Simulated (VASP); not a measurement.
```yaml
crystal:
  lattice:
    - [0.00000, 3.13949, 3.13949]
    - [3.13949, 0.00000, 3.13949]
    - [3.13949, 3.13949, 0.00000]
  atoms:
    - { symbol: Sr, position: [0.00000, 0.00000, 0.00000] }
    - { symbol: Se, position: [0.50000, 0.50000, 0.50000] }
```

All values below come from r2SCAN meta-GGA, VASP's PBE PAW potentials (set 64) (plane waves; VASP). Settings: 520 eV cut-off, 8×8×8 Γ-centred mesh, tetrahedra with Blöchl corrections, potentials Sr_sv Se.

Q: Give the energies of bands 6 to 11 at the high-symmetry points, in eV from the valence-band maximum.

A: 
```csv
band,Γ,X,U,L,W
6,0.00,-1.67,-1.51,-2.60,-1.36
7,0.00,-0.58,-1.50,-1.06,-1.31
8,0.00,-0.58,-0.85,-1.06,-1.31
9,3.64,2.65,3.90,5.22,5.06
10,4.50,5.99,6.83,6.56,5.06
11,4.50,6.45,7.04,6.95,6.56
```

The gap is indirect, 2.65 eV, from the valence maximum at Γ to the conduction minimum at X.

The compound is SrSe in the rock salt structure. It was relaxed first.
